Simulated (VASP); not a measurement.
# Al16AsN15 (a cell with a defect) in VASP: single point with HSE06

Aim: the single point of Al16AsN15 (a cell with a defect) with HSE06.

Program: VASP 6.6.1. These are calculated values, not measurements. Logs are shortened: lines on timing, memory, paths and dates and some standing lists are left out, and cuts for length are marked.

**1. The cell of the first run**

The cell holds a defect, 32 atoms: a = 7.566 Å, b = 7.566 Å, c = 7.566 Å, α = 109.47°, β = 109.47°, γ = 109.47°.

**2. Single point, HSE06**

File POSCAR:

```
Al16AsN15
1.0
   -4.3679871192      4.3679871192     -4.3679871192
    4.3679871192      4.3679871192      4.3679871192
    4.3679871192     -4.3679871192     -4.3679871192
Al As N
16 1 15
Direct
    0.0000000000      0.0434328055      0.0000000000
    0.2529428294      0.5081354123      0.2529428294
    0.4948074171     -0.0081354123      0.4948074171
    0.7065671945      0.4565671945      0.7065671945
    0.7470571706      0.2551925829      0.0000000000
    0.0000000000      0.7500000000      0.2934328055
    0.2418645877      0.2448074171      0.4948074171
    0.5051925829      0.7500000000      0.7470571706
    0.5051925829      0.4970571706      0.0000000000
    0.7581354123      0.0029428294      0.2529428294
    0.0000000000      0.4970571706      0.5051925829
    0.2529428294      0.0029428294      0.7581354123
    0.2934328055      0.7500000000      0.0000000000
    0.4948074171      0.2448074171      0.2418645877
    0.7470571706      0.7500000000      0.5051925829
    0.0000000000      0.2551925829      0.7470571706
    0.0000000000      0.7500000000      0.0000000000
    0.2563112789      0.2635097947      0.2563112789
    0.5000000000      0.7500000000      0.5000000000
    0.7428014842      0.2364902053      0.7428014842
    0.7436887211      0.0071985158      0.0000000000
    0.0000000000      0.4936887211      0.2571985158
    0.2563112789      0.0063112789      0.5135097947
    0.4864902053      0.4928014842      0.7428014842
    0.5000000000      0.2500000000      0.0000000000
    0.7436887211      0.7500000000      0.2571985158
    0.0000000000      0.2500000000      0.5000000000
    0.2571985158      0.7500000000      0.7436887211
    0.2571985158      0.4936887211      0.0000000000
    0.5135097947      0.0063112789      0.2563112789
    0.7428014842      0.4928014842      0.4864902053
    0.0000000000      0.0071985158      0.7436887211
```

File INCAR.step1:

```
PREC     = Accurate       # precision mode
ENCUT    = 520            # plane-wave cutoff, eV
EDIFF    = 1E-5           # SCF threshold, eV
ISMEAR   = 0              # smearing method
SIGMA    = 0.01           # smearing width, eV
LREAL    = Auto         
LASPH    = T              # aspherical terms in the spheres
NELM     = 80             # most SCF steps
ALGO     = Normal         # electronic algorithm
ISIF     = 2              # what is computed and relaxed
LWAVE    = T              # write WAVECAR
LCHARG   = F              # write CHGCAR
NBANDS   = 86             # bands
GGA      = PE             # functional
LUSENCCL = F
```

File INCAR.step2:

```
PREC     = Accurate       # precision mode
ENCUT    = 520            # plane-wave cutoff, eV
EDIFF    = 1E-6           # SCF threshold, eV
ISMEAR   = 0              # smearing method
SIGMA    = 0.01           # smearing width, eV
LREAL    = Auto         
LASPH    = T              # aspherical terms in the spheres
NELM     = 80             # most SCF steps
ALGO     = Normal         # electronic algorithm
ISIF     = 2              # what is computed and relaxed
LWAVE    = F              # write WAVECAR
LCHARG   = F              # write CHGCAR
GGA      = PE             # functional
LHFCALC  = T              # exact exchange
HFSCREEN = 0.2079         # screening, 1/A
PRECFOCK = Fast         
NBANDS   = 86             # bands
ISTART   = 1            
LUSENCCL = F
```

File KPOINTS:

```
Automatic mesh
0
Gamma
  2 2 2
```

Potentials or basis: VASP PAW PBE potentials, release 64 (Al, As, N).

Started as:

```sh
$ cat potpaw_PBE.64/Al/POTCAR potpaw_PBE.64/As/POTCAR potpaw_PBE.64/N/POTCAR > POTCAR
$ cp INCAR.step1 INCAR
$ mpirun -np 1 vasp_std > vasp.out
$ cp INCAR.step2 INCAR
$ mpirun -np 1 vasp_std > vasp.out
```

OUTCAR:

```text
PREC = Accurate
   ENCUT = 520
   EDIFF = 1E-6
   ISMEAR = 0
   LREAL = Auto
   LASPH = T
   NELM = 80
   ISIF = 2
   GGA = PE
   LHFCALC = T
   HFSCREEN = 0.2079
   PRECFOCK = Fast
   ISTART = 1

 ion  position               nearest neighbor table
   1  0.000  0.043  0.000-  21 1.87  32 1.87  18 1.87  17 2.22   2 2.88   5 2.88  16 2.88   8 3.08
                            14 3.08  15 3.08   7 3.08  12 3.08  10 3.08
   2  0.253  0.508  0.253-  19 1.86  18 1.87  29 1.89  22 1.89   1 2.88   3 2.99   8 3.05  15 3.05
                             6 3.08  13 3.08   7 3.12  14 3.12  11 3.12   9 3.12  16 3.12   5 3.12
   3  0.495  0.992  0.495-  19 1.86  20 1.87  23 1.89  30 1.89   4 2.88   2 2.99  15 3.05   8 3.05
                            13 3.08   6 3.08  10 3.12  12 3.12  16 3.12   5 3.12  14 3.12   7 3.12
   4  0.707  0.457  0.707-  20 1.87  24 1.87  31 1.87  17 2.22   3 2.88   7 2.88  14 2.88   8 3.08
                            16 3.08  11 3.08   5 3.08  15 3.08   9 3.08
   5  0.747  0.255  0.000-  25 1.86  21 1.87  22 1.89  20 1.89   1 2.88   9 2.99  12 3.05  14 3.05
                             6 3.08   4 3.08  11 3.12  10 3.12   3 3.12   8 3.12   2 3.12  16 3.12
   6  0.000  0.750  0.293-  22 1.87  23 1.87  26 1.87  17 2.22  15 2.88  12 2.88  11 2.88   3 3.08
                             5 3.08   7 3.08   9 3.08  10 3.08   2 3.08
   7  0.242  0.245  0.495-  27 1.86  24 1.87  18 1.89  23 1.89   4 2.88  10 2.99  11 3.05  16 3.05
                             6 3.08   1 3.08  12 3.12   2 3.12   9 3.12   8 3.12  14 3.12   3 3.12
   8  0.505  0.750  0.747-  19 1.86  28 1.87  24 1.89  21 1.89  13 2.88  15 2.99   2 3.05   3 3.05
                             1 3.08   4 3.08   5 3.12  12 3.12  11 3.12   7 3.12   9 3.12  10 3.12
   9  0.505  0.497  0.000-  25 1.86  29 1.87  26 1.89  24 1.89  13 2.88   5 2.99  12 3.05  14 3.05
[... 17 lines left out ...]
  19  0.500  0.750  0.500-   2 1.86   3 1.86   8 1.86  15 1.86
  20  0.743  0.236  0.743-   4 1.87   3 1.87  16 1.89   5 1.89
  21  0.744  0.007  0.000-   1 1.87   5 1.87   8 1.89  10 1.89
  22  0.000  0.494  0.257-   6 1.87  11 1.87   5 1.89   2 1.89
[... 8 lines left out ...]
  31  0.743  0.493  0.486-   4 1.87  14 1.87  11 1.89  15 1.89
  32  0.000  0.007  0.744-   1 1.87  16 1.87  15 1.89  12 1.89

  LATTYP: Found a body centered cubic cell.
 ALAT       =     8.7359742384

  Lattice vectors:

 A1 = (  -4.3679871192,   4.3679871192,  -4.3679871192)
 A2 = (   4.3679871192,   4.3679871192,   4.3679871192)
 A3 = (   4.3679871192,  -4.3679871192,  -4.3679871192)

Analysis of symmetry for initial positions (statically):
=====================================================================
 Subroutine PRICEL returns:
 Original cell was already a primitive cell.

 Routine SETGRP: Setting up the symmetry group for a
 body centered cubic supercell.

 Subroutine GETGRP returns: Found 24 space group operations
 (whereof  6 operations were pure point group operations)
 out of a pool of 48 trial point group operations.

The static configuration has the point symmetry C_3v.
 The point group associated with its full space group is T_d .

Analysis of symmetry for dynamics (positions and initial velocities):
=====================================================================
 Subroutine PRICEL returns:
 Original cell was already a primitive cell.

 Routine SETGRP: Setting up the symmetry group for a
 body centered cubic supercell.

 Subroutine GETGRP returns: Found 24 space group operations
 (whereof  6 operations were pure point group operations)
 out of a pool of 48 trial point group operations.

The dynamic configuration has the point symmetry C_3v.
 The point group associated with its full space group is T_d .

 Subroutine INISYM returns: Found 24 space group operations
 (whereof  6 operations are pure point group operations),
 and found     1 'primitive' translations

----------------------------------------------------------------------------------------

                                     Primitive cell

  volume of cell :     333.3527

  direct lattice vectors                    reciprocal lattice vectors
    -4.367987119  4.367987119 -4.367987119     0.000000000  0.114469202 -0.114469202
     4.367987119  4.367987119  4.367987119     0.114469202  0.114469202  0.000000000
     4.367987119 -4.367987119 -4.367987119     0.114469202  0.000000000 -0.114469202
[... 86 lines left out ...]
     0.057234601  0.000000000 -0.057234601     0.000000000  0.000000000  0.500000000

  Length of vectors
     0.080941949  0.080941949  0.080941949

  Shift w.r.t. Gamma in fractional coordinates (k-lattice)
     0.000000000  0.000000000  0.000000000

 Subroutine IBZKPT returns following result:
 ===========================================

 Found      3 irreducible k-points:

 Following reciprocal coordinates:
            Coordinates               Weight
  0.000000  0.000000  0.000000      1.000000
  0.500000  0.000000  0.000000      6.000000
  0.500000  0.500000  0.500000      1.000000
   k-points           NKPTS =      3   k-points in BZ     NKDIM =      8   number of bands    NBANDS=     86
   number of dos      NEDOS =    301   number of ions     NIONS =     32
   total plane-waves  NPLWV = 175616
   dimension x,y,z NGX =    56 NGY =   56 NGZ =   56
   dimension x,y,z NGXF=   112 NGYF=  112 NGZF=  112
   ions per type =              16   1  15
   NGX,Y,Z   is equivalent  to a cutoff of  12.31, 12.31, 12.31 a.u.
   NGXF,Y,Z  is equivalent  to a cutoff of  24.61, 24.61, 24.61 a.u.
 SYSTEM =  unknown system
   PREC   = accura    normal or accurate (medium, high low for compatibility)
   ISTART =      1    job   : 0-new  1-cont  2-samecut
   ICHARG =      0    charge: 1-file 2-atom 10-const
   ISPIN  =      1    spin polarized calculation?
   LNONCOLLINEAR =      F non collinear calculations
   LSORBIT =      F    spin-orbit coupling
   LASPH  =      T    aspherical Exc in radial PAW
   ENCUT  =  520.0 eV  38.22 Ry    6.18 a.u.  14.07 14.07 14.07*2*pi/ulx,y,z
   NELM   =     80;   NELMIN=  2; NELMDL=  0     # of ELM steps
   EDIFF  = 0.1E-05   stopping-criterion for ELM
   LREAL  =      T    real-space projection
   EDIFFG = 0.1E-04   stopping-criterion for IOM
   NSW    =      0    number of steps for IOM
   IBRION =     -1    ionic relax: 0-MD 1-quasi-New 2-CG
   NFREE  =      0    steps in history (QN), initial steepest desc. (CG)
   ISIF   =      2    stress and relaxation
   ISYM   =      3    0-nonsym 1-usesym 2-fastsym
   POTIM  = 0.5000    time-step for ionic-motion
   TEBEG  =    0.0;   TEEND  =   0.0 temperature during run
   PSTRESS=    0.0 pullay stress
   NELECT =     128.0000    total number of electrons
   NUPDOWN=      -1.0000    fix difference up-down
   EMIN   =  10.00;   EMAX   =-10.00  energy-range for DOS
   EFERMI =   0.00;   METHOD = LEGACY
   ISMEAR =     0;   SIGMA  =   0.01  broadening in eV -4-tet -1-fermi 0-gaus
   EFERMI_NEDOS =   21; number of points for ismear=-14 and -15
   IALGO  =     38    algorithm
   IMIX   =      1    mixing-type and parameters
     AMIX     =   0.40;   BMIX     =  1.00
     AMIX_MAG =   1.60;   BMIX_MAG =  1.00
  volume/ion in A,a.u.               =      10.42        70.30
  Fermi-wavevector in a.u.,A,eV,Ry     =   1.189899  2.248583 19.263943  1.415860
  Thomas-Fermi vector in A             =   2.325996
   LORBIT       =      0    0 simple, 1 ext, 2 COOP (PROOUT), +10 PAW based schemes
   GGA     = PE    functional components
   LHFCALC =     T    Hartree Fock is set to
   PRECFOCK=fast      Normal, Fast or Accurate (Low or Medium for compatibility)
   ENCUT4O =  -1.0   cutoff for four orbital integrals eV
   NKREDX  =     1    reduce k-point grid by
   NKREDY  =     1    reduce k-point grid by
   NKREDZ  =     1    reduce k-point grid by
   AEXX    =    0.2500 exact exchange contribution
   HFSCREEN=    0.2079 screening length (either q_TF or 0.3 A-1)
   HFSCREENC=   0.2079 screening length for correlation (either q_TF or 0.3 A-1)
   ENCUTFOCK=  -1.0 apply spherical cutoff to Coloumb kernel
   IVDW    =     0    specifies the selected vdW correction
   LEPSILON=     F    determine dielectric tensor
   LRPA    =     F    only Hartree local field effects (RPA)
 non-spin polarized calculation
 Gauss-broadening in eV      SIGMA  =   0.01
  energy-cutoff  :      520.00
  volume of cell :      333.35
 maximum number of plane-waves:      8992
  NGX = 30; NGY = 30; NGZ = 30

 number of electron     127.9999991 magnetization

 Free energy of the ion-electron system (eV)
  ---------------------------------------------------
  ext. energy  EPLUGINS =         0.00000000
  ---------------------------------------------------
  free energy    TOTEN  =      -268.00738628 eV

  energy without entropy =     -268.00738628  energy(sigma->0) =     -268.00738628

 E-fermi :   6.6919     XC(G=0):  -9.1054

 val. band max:        6.6431757977   @ k =   0.0000   0.0000   0.0000
 cond. band min:       9.0671072654   @ k =   0.0000   0.0000   0.0000
 fundamental gap:      2.4239314677
 Fermi energy:         6.6919107791

 k-point     1 :       0.0000    0.0000    0.0000
  band No.  band energies     occupation
      1     -11.2854      2.00000
      2      -9.3775      2.00000
      3      -9.3775      2.00000
      4      -9.3329      2.00000
      5      -9.3329      2.00000
      6      -9.3329      2.00000
[... 226 lines left out ...]
     75      13.3046      0.00000
     76      13.3682      0.00000
 [bands above 76 left out]

------------------------ aborting loop because EDIFF is reached ----------------------------------------

  FORCE on cell =-STRESS in cart. coord.  units (eV):
  Direction    XX          YY          ZZ          XY          YZ          ZX
  --------------------------------------------------------------------------------------
  -------------------------------------------------------------------------------------
  Total       22.6174947     22.6174947     22.6174947      0.0000000      0.0000000     -0.0000000
  in kB      108.7053806    108.7053806    108.7053806      0.0000000      0.0000000     -0.0000000
  external PRESSURE =     108.7053806 kB  Pullay stress =       0.0000000 kB

 VOLUME and BASIS-vectors are now :
 -----------------------------------------------------------------------------
  energy-cutoff  :      520.00
  volume of cell :      333.35
      direct lattice vectors                 reciprocal lattice vectors
    -4.367987119  4.367987119 -4.367987119     0.000000000  0.114469202 -0.114469202
     4.367987119  4.367987119  4.367987119     0.114469202  0.114469202  0.000000000
     4.367987119 -4.367987119 -4.367987119     0.114469202  0.000000000 -0.114469202

 POSITION                                       TOTAL-FORCE (eV/Angst)
 -----------------------------------------------------------------------------------
      0.18971      0.18971      0.18971        -0.044744     -0.044744     -0.044744
      2.21953      2.21953      0.00983        -0.013036     -0.013036     -0.050812
      4.33245      4.33245      0.00983         0.013036      0.013036     -0.050812
      1.99428      1.99428     -4.17827         0.044744      0.044744     -0.044744
     -2.14846      4.37781     -2.14846        -0.013036     -0.050812     -0.013036
      4.55770      1.99428      1.99428        -0.044744      0.044744      0.044744
[... 24 lines left out ...]
      1.03299      3.27211     -3.21698         0.004592     -0.066806     -0.004592
      3.27987     -3.21698     -3.21698         0.066806     -0.004592     -0.004592
 -----------------------------------------------------------------------------------
    total drift:                               -0.000155     -0.000149     -0.000006

  FREE ENERGIE OF THE ION-ELECTRON SYSTEM (eV)
  ---------------------------------------------------
  free  energy   TOTEN  =      -268.0073862768 eV

  energy  without entropy=     -268.0073862768  energy(sigma->0) =     -268.00738628
```

Wall time 2.1 min (1 × NVIDIA H100 80GB with 1 thread of AMD EPYC 7R13 (Zen 3), shared host); peak memory 1.4 GiB.

Results:

```
Free energy            : -268.0074 eV
Pressure               : 10.9 GPa
Largest force          : 0.077 eV/Å
Band gap on the k mesh : 2.42 eV
```

Forces on the atoms (eV/Å):
```
Al  -0.045 -0.045 -0.045
Al  -0.013 -0.013 -0.051
Al   0.013  0.013 -0.051
Al   0.045  0.045 -0.045
Al  -0.013 -0.051 -0.013
Al  -0.045  0.045  0.045
Al   0.051  0.013 -0.013
Al   0.013 -0.013  0.051
Al   0.013 -0.051  0.013
Al   0.051 -0.013  0.013
Al  -0.051  0.013  0.013
Al  -0.013  0.051  0.013
Al   0.045 -0.045  0.045
Al   0.013  0.051 -0.013
Al  -0.013  0.013  0.051
Al  -0.051 -0.013 -0.013
As   0.000  0.000  0.000
N   -0.005 -0.005  0.067
N    0.000  0.000  0.000
N    0.005  0.005  0.067
N   -0.005  0.067 -0.005
N    0.067  0.005  0.005
N   -0.005 -0.067  0.005
N   -0.067  0.005 -0.005
N    0.000  0.000  0.000
N   -0.005  0.005 -0.067
N    0.000  0.000  0.000
N    0.005 -0.005 -0.067
N    0.005  0.067  0.005
N   -0.067 -0.005  0.005
N    0.005 -0.067 -0.005
N    0.067 -0.005 -0.005
```

Caveat: the k points lie up to 0.51 Å⁻¹ apart; the PAW data sets were made with another functional, which shifts forces and pressure a little.
